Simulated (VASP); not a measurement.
VASP input:

INCAR:
```
SYSTEM = Re
PREC = Accurate; ENCUT = 480; LREAL = .FALSE.
LASPH = .TRUE.
EDIFF = 1E-7; NELM = 100; ALGO = Normal
LMAXMIX = 6
ISMEAR = 1; SIGMA = 0.1
GGA = PE
ISIF = 2
LWAVE = .FALSE.; LCHARG = .FALSE.
```

**KPOINTS**
```
Automatic mesh
0
G
14 14 8
```

POSCAR:
```
Re
1
    1.3861266704    -2.4008417029    -0.0000000000
    1.3861266704     2.4008417029     0.0000000000
    0.0000000000     0.0000000000     4.4856314381
Re
2
Direct
  0.4054764788   0.7388104788   0.2500000000
  0.6666670000   0.3333330000   0.7500000000
```

POTCAR, in this order: Re (PBE.64 set). Program: vasp_std.

Question: Translate this PBE calculation to the unnamed code.

Answer: One equivalent input (not run):
Unnamed-code input:
```yaml
crystal:
  lattice:
    - [1.3861267, -2.4008417, 0.0000000]
    - [1.3861267, 2.4008417, 0.0000000]
    - [0.0000000, 0.0000000, 4.4856314]
  atoms:
    - { symbol: Re, position: [0.4054765, 0.7388105, 0.2500000] }
    - { symbol: Re, position: [0.6666670, 0.3333330, 0.7500000] }
kpoints:
  mp_grid: { grid: [14, 14, 8] }
hamiltonian:
  xc: pbe
  pseudopotentials: { kind: paw }
scf:
  occupations: { method: methfessel_paxton, width: 0.1 }
  max_iter: 100
output: { forces: true, stress: true, eigenvalues: true }
```
The two are equivalent in intent, not identical: each code has its own PAW files, so the cut-off isn't converted (ENCUT is set for VASP's; basis.ecutwfc is left out, and the unnamed code then takes the one that its files recommend); the unnamed code stops its SCF on the density residual and VASP on the energy change (EDIFF).

The compound is Re in the hcp structure. This cell was strained or had an atom moved on purpose.
